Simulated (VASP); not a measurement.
Method: optB88-vdW, VASP's PBE PAW potentials (set 64) (plane waves; VASP 6.6.1).

A VASP calculation is set up with these files.

POSCAR:
```
ZrSe2 monolayer
3.7967570
  0.9999999250   0.0000000000   0.0000000000
 -0.4999999625   0.8660254002   0.0000000000
  0.0000000000   0.0000000000   5.0864177124
Se Zr
2 1
Cartesian
  0.5000004625   0.2886748447   2.1259059570
 -0.0000005000   0.5773505555   2.9605117554
  0.9999999250   0.0000000000   2.5432088562
```

File KPOINTS:
```
Automatic mesh
0
Gamma
12 12 1
0 0 0
```

**INCAR**
```
SYSTEM  =  ZrSe2 monolayer
PREC  =  Normal; ENCUT  =  400; LREAL  =  .FALSE.
LASPH  =  .TRUE.
EDIFF  =  1E-6; NELM  =  100; NELMIN  =  4
ALGO  =  Normal; LMAXMIX  =  4
ISMEAR  =  0; SIGMA  =  0.05
GGA  =  BO; LUSE_VDW  =  .TRUE.; AGGAC  =  0.0
PARAM1  =  0.1833333333; PARAM2  =  0.22
LWAVE  =  .FALSE.; LCHARG  =  .FALSE.; LORBIT  =  11
LVHAR  =  .TRUE.
```

POTCAR, in this order: Se Zr_sv (PBE.64 set). Program: vasp_std. Read from the step before: WAVECAR.

The resulting files:

### OUTCAR
```
 ion  position               nearest neighbor table
   1  0.667  0.333  0.418-   3 2.70   3 2.70   3 2.70
   2  0.333  0.667  0.582-   3 2.70   3 2.70   3 2.70
   3  0.000  0.000  0.500-   1 2.70   2 2.70   1 2.70   2 2.70   1 2.70   2 2.70
  LATTYP: Found a hexagonal cell.
 ALAT       =     3.7967567152
 C/A-ratio  =     5.0864180939
 Subroutine PRICEL returns:
 Original cell was already a primitive cell.
 Subroutine GETGRP returns: Found 12 space group operations
The static configuration has the point symmetry D_3d.
The dynamic configuration has the point symmetry D_3d.
 Subroutine INISYM returns: Found 12 space group operations
 Subroutine IBZKPT returns following result:
 Found     19 irreducible k-points:

 Following reciprocal coordinates:
            Coordinates               Weight
  0.000000  0.000000  0.000000      1.000000
  0.083333  0.000000  0.000000      6.000000
  0.166667  0.000000  0.000000      6.000000
  0.250000  0.000000  0.000000      6.000000
  0.333333  0.000000  0.000000      6.000000
  0.416667 -0.000000  0.000000      6.000000
  0.500000  0.000000  0.000000      3.000000
...
```

File OSZICAR:
```
       N       E                     dE             d eps       ncg     rms          rms(c)
DAV:   1    -0.134100491241E+02   -0.13410E+02   -0.69716E-04   888   0.347E-01    0.793E-03
DAV:   2    -0.134100862875E+02   -0.37163E-04   -0.56034E-05   784   0.364E-02    0.308E-03
DAV:   3    -0.134100896416E+02   -0.33541E-05   -0.32686E-06   624   0.103E-02    0.146E-03
DAV:   4    -0.134100925709E+02   -0.29293E-05   -0.22581E-06   664   0.929E-03    0.763E-04
DAV:   5    -0.134100903054E+02    0.22655E-05   -0.10340E-06   624   0.870E-03    0.541E-04
DAV:   6    -0.134100854312E+02    0.48742E-05   -0.46576E-06   776   0.853E-03    0.230E-04
DAV:   7    -0.134100821360E+02    0.32952E-05   -0.28824E-06   736   0.785E-03    0.166E-04
DAV:   8    -0.134100643024E+02    0.17834E-04   -0.87378E-06   784   0.169E-02    0.130E-04
DAV:   9    -0.134100573007E+02    0.70017E-05   -0.42428E-06   616   0.142E-02    0.747E-05
DAV:  10    -0.134100389523E+02    0.18348E-04   -0.61093E-06   688   0.131E-02    0.461E-05
DAV:  11    -0.134100377256E+02    0.12267E-05   -0.19124E-06   480   0.106E-02    0.410E-05
DAV:  12    -0.134100328873E+02    0.48383E-05   -0.20361E-06   544   0.105E-02    0.305E-05
DAV:  13    -0.134100396238E+02   -0.67365E-05   -0.10212E-06   504   0.797E-03    0.206E-05
DAV:  14    -0.134100408774E+02   -0.12536E-05   -0.59666E-07   456   0.647E-03    0.235E-05
DAV:  15    -0.134100408110E+02    0.66369E-07   -0.89271E-07   448   0.998E-03
   1 F= -.13410041E+02 E0= -.13410041E+02  d E =-.403273E-13
```

File OUTCAR:
```
------------------------ aborting loop because EDIFF is reached ----------------------------------------
  FORCE on cell =-STRESS in cart. coord.  units (eV):
  Direction    XX          YY          ZZ          XY          YZ          ZX
  --------------------------------------------------------------------------------------
  Total       -0.0213985     -0.0213985      0.0268713     -0.0000000      0.0000000      0.0000000
  in kB       -0.1422041     -0.1422041      0.1785739     -0.0000000      0.0000000      0.0000000
  external PRESSURE =      -0.0352781 kB  Pullay stress =       0.0000000 kB
  volume of cell :      241.09
      direct lattice vectors                 reciprocal lattice vectors
     3.796756715  0.000000000  0.000000000     0.263382691  0.152064057  0.000000000
    -1.898378358  3.288088000  0.000000000     0.000000000  0.304128113  0.000000000
     0.000000000  0.000000000 19.311892054     0.000000000  0.000000000  0.051781565
  FREE ENERGIE OF THE ION-ELECTRON SYSTEM (eV)
  ---------------------------------------------------
  free  energy   TOTEN  =       -13.4100408110 eV

  energy  without entropy=      -13.4100408110  energy(sigma->0) =      -13.41004081

 total charge

# of ion       s       p       d       tot
------------------------------------------
    1        1.468   2.405   0.026   3.899
    2        1.468   2.405   0.026   3.899
    3        2.168   6.002   1.453   9.623
--------------------------------------------------
tot          5.104  10.813   1.504  17.421
```
(Selected blocks of OUTCAR.)

The cell is a sheet with vacuum, built from ZrSe2 (1T layered).
